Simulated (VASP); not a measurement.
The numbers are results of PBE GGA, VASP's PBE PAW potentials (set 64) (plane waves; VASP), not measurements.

Input for VASP

POSCAR:
```
AlN
1
   -0.0000000000     2.2005493169     2.2005493169
    2.2005493169    -0.0000000000     2.2005493169
    2.2005493169     2.2005493169     0.0000000000
Al N
1 1
Direct
  0.0000000000   0.0000000000   0.0000000000
  0.2500000000   0.2500000000   0.2500000000
```

INCAR:
```
SYSTEM = AlN
PREC = Accurate; ENCUT = 520; LREAL = .False.
LASPH = .True.
EDIFF = 1E-6; NELM = 100; ALGO = Normal
ISMEAR = 0; SIGMA = 0.05
GGA = PE
LWAVE = .False.; LCHARG = .True.
```

KPOINTS:
```
Automatic mesh
0
Gamma
9 9 9
0 0 0
```

POTCAR, in this order: Al N (PBE.64 set). Program: vasp_std.

What VASP printed:

**OUTCAR**
```
 ion  position               nearest neighbor table
   1  0.000  0.000  0.000-   2 1.91   2 1.91   2 1.91   2 1.91
   2  0.250  0.250  0.250-   1 1.91   1 1.91   1 1.91   1 1.91
  LATTYP: Found a face centered cubic cell.
 ALAT       =     4.4010986338
 Subroutine PRICEL returns:
 Original cell was already a primitive cell.
 Subroutine GETGRP returns: Found 24 space group operations
The static configuration has the point symmetry T_d .
The dynamic configuration has the point symmetry T_d .
 Subroutine INISYM returns: Found 24 space group operations
 Subroutine IBZKPT returns following result:
 Found     35 irreducible k-points:

 Following reciprocal coordinates:
            Coordinates               Weight
  0.000000  0.000000  0.000000      1.000000
  0.111111  0.000000  0.000000      8.000000
  0.222222  0.000000  0.000000      8.000000
  0.333333  0.000000  0.000000      8.000000
  0.444444  0.000000  0.000000      8.000000
  0.111111  0.111111  0.000000      6.000000
  0.222222  0.111111  0.000000     24.000000
  0.333333  0.111111  0.000000     24.000000
  0.444444  0.111111  0.000000     24.000000
...
```

### OSZICAR
```
       N       E                     dE             d eps       ncg     rms          rms(c)
DAV:   1     0.111140817805E+02    0.11114E+02   -0.40625E+03   584   0.829E+02
DAV:   2    -0.165914644461E+02   -0.27706E+02   -0.26701E+02   736   0.144E+02
DAV:   3    -0.171831010666E+02   -0.59164E+00   -0.59164E+00   648   0.272E+01
DAV:   4    -0.171856432146E+02   -0.25421E-02   -0.25421E-02   832   0.164E+00
DAV:   5    -0.171856461406E+02   -0.29259E-05   -0.29259E-05   648   0.441E-02    0.852E+00
DAV:   6    -0.148616306323E+02    0.23240E+01   -0.13609E+01   600   0.236E+01    0.290E+00
DAV:   7    -0.148535443376E+02    0.80863E-02   -0.10038E-01   576   0.335E+00    0.197E+00
DAV:   8    -0.148476186335E+02    0.59257E-02   -0.19041E-02   624   0.191E+00    0.411E-01
DAV:   9    -0.148472965567E+02    0.32208E-03   -0.84913E-04   784   0.234E-01    0.207E-01
DAV:  10    -0.148474064729E+02   -0.10992E-03   -0.27565E-04   608   0.143E-01    0.339E-02
DAV:  11    -0.148474048285E+02    0.16444E-05   -0.63994E-06   696   0.200E-02    0.152E-02
DAV:  12    -0.148474049558E+02   -0.12731E-06   -0.12060E-06   528   0.106E-02
   1 F= -.14847405E+02 E0= -.14847405E+02  d E =-.206796E-14
```

OUTCAR:
```
------------------------ aborting loop because EDIFF is reached ----------------------------------------
  FORCE on cell =-STRESS in cart. coord.  units (eV):
  Direction    XX          YY          ZZ          XY          YZ          ZX
  --------------------------------------------------------------------------------------
  Total        0.0001290      0.0001290      0.0001290      0.0000000      0.0000000      0.0000000
  in kB        0.0097009      0.0097009      0.0097009      0.0000000      0.0000000      0.0000000
  external PRESSURE =       0.0097009 kB  Pullay stress =       0.0000000 kB
  volume of cell :       21.31
      direct lattice vectors                 reciprocal lattice vectors
     0.000000000  2.200549317  2.200549317    -0.227215994  0.227215994  0.227215994
     2.200549317  0.000000000  2.200549317     0.227215994 -0.227215994  0.227215994
     2.200549317  2.200549317  0.000000000     0.227215994  0.227215994 -0.227215994
  FREE ENERGIE OF THE ION-ELECTRON SYSTEM (eV)
  ---------------------------------------------------
  free  energy   TOTEN  =       -14.8474049558 eV

  energy  without entropy=      -14.8474049558  energy(sigma->0) =      -14.84740496
```
(Selected blocks of OUTCAR.)

OUTCAR:
```
 val. band max:        5.7581102058   @ k =   0.0000   0.0000   0.0000

 cond. band min:       9.2436105806   @ k =   0.4444   0.4444   0.0000


 Fermi energy:         6.0069021619

 k-point     1 :       0.0000    0.0000    0.0000
  band No.  band energies     occupation
      1      -9.0923      2.00000
      2       5.7581      2.00000
      3       5.7581      2.00000
      4       5.7581      2.00000
      5       9.7549      0.00000
      6      18.0957      0.00000
      7      18.0957      0.00000
      8      18.0957      0.00000

 k-point     2 :       0.1111    0.0000    0.0000
  band No.  band energies     occupation
      1      -8.9172      2.00000
      2       4.7889      2.00000
      3       5.6953      2.00000
      4       5.6953      2.00000
      5      10.5452      0.00000
      6      17.6293      0.00000
      7      18.2463      0.00000
      8      18.2463      0.00000

 k-point     3 :       0.2222    0.0000    0.0000
  band No.  band energies     occupation
      1      -8.4260      2.00000
      2       2.9904      2.00000
      3       5.5455      2.00000
      4       5.5455      2.00000
      5      11.7697      0.00000
      6      16.7372      0.00000
      7      18.0688      0.00000
      8      18.0688      0.00000

 k-point     4 :       0.3333    0.0000    0.0000
  band No.  band energies     occupation
      1      -7.7501      2.00000
      2       1.2703      2.00000
      3       5.3889      2.00000
      4       5.3889      2.00000
      5      12.5713      0.00000
      6      15.9742      0.00000
      7      17.3306      0.00000
      8      17.3306      0.00000

 k-point     5 :       0.4444    0.0000    0.0000
  band No.  band energies     occupation
      1      -7.1973      2.00000
      2       0.1570      2.00000
      3       5.2936      2.00000
      4       5.2936      2.00000
      5      12.8964      0.00000
      6      15.5290      0.00000
      7      16.8292      0.00000
...
```

The compound is AlN in the zinc blende structure, a metastable form; wurtzite is the usual one. It was relaxed first.
